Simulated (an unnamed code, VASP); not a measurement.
## One calculation of TePb, two programs

File INCAR:

```
PREC = Accurate
ENCUT = 500
EDIFF = 1E-7
ISMEAR = -1
SIGMA = 0.08
LREAL = F
LASPH = T
NELM = 120
ALGO = Normal
ISIF = 3
LWAVE = F
LCHARG = F
GGA = PE
IBRION = 2
NSW = 60
EDIFFG = -0.005
GGA_COMPAT = F
NELMIN = 4
```

KPOINTS

```
regular mesh
0
Gamma
  11 11 11
```

Contents of POSCAR:

```
TePb
1.0
    0.0000000000      3.0853790180      3.0853790180
    3.0853790180      0.0000000000      3.0853790180
    3.0853790180      3.0853790180      0.0000000000
Pb Te
1 1
Direct
    0.0000000000      0.0000000000      0.0000000000
    0.5000000000      0.5000000000      0.5000000000
```

Input for the unnamed code:

```yaml
crystal:
  lattice:
    - [0.0, 3.085379018, 3.085379018]
    - [3.085379018, 0.0, 3.085379018]
    - [3.085379018, 3.085379018, 0.0]
  atoms:
    - { symbol: Pb, position: [0.0, 0.0, 0.0] }
    - { symbol: Te, position: [0.5, 0.5, 0.5] }
kpoints:
  mp_grid: { grid: [11, 11, 11] }
scf:
  occupations: { method: fermi_dirac, width: 0.08 }
hamiltonian:
  xc: pbe
  pseudopotentials: { kind: paw }
output:
  forces: true
  stress: true
  write_density: true
  write_potential: true
  elf: true
  volumetric_format: npy
relax:
  f_tol: 0.005
  max_steps: 40
  cell: {}
```

Alike in both runs: task relaxation of cell and atoms; functional PBE; k mesh 11 × 11 × 11; occupations fermi-dirac, width 0.08 eV; no spin polarisation.

|  | VASP | unnamed code |
| --- | --- | --- |
| version | VASP 6.6.1 | unnamed code |
| potentials or method | VASP PAW PBE potentials, release 64 (Pb_d, Te) | PAW with the unnamed code's default frozen-core files, scalar-relativistic |
| plane-wave cutoff (eV) | 500 | 420 |
| valence electrons in the cell | 20 | 30 |

```csv
,VASP,unnamed code,unnamed code less VASP
relaxed volume (Å³/atom),35.42,35.40,-0.018
relaxed length of the cell vector where the two differ most in proportion (Å),4.645,4.644,-0.0008
```

VASP's potentials hold 20 valence electrons a cell and the unnamed code's 30, so a difference there can come from the potentials and not from the codes.

Neither program's run includes spin-orbit coupling. Noted on VASP's run: the volume moved by over 15 %.

Cost of the runs:

|  | unnamed code | VASP |
| --- | --- | --- |
| wall time | 20 s | not given |
| run on | 1 thread | 1 core |
| processor | Arm Neoverse V1 | Intel Xeon Platinum 8488C (Sapphire Rapids) |
| launch command | `dft run input.yaml --threads 1 --pin off --max-ram 3584MiB --backend cpu --events-out ev --progress --plain --runs-dir out` | `mpirun -np 1 vasp_std > vasp.out` |

Each run was timed once on a host shared with other jobs, which can slow it. The unnamed code's time covers its whole relaxation, of 5 steps. The unnamed code was a development build. These times show the scale of the cost.
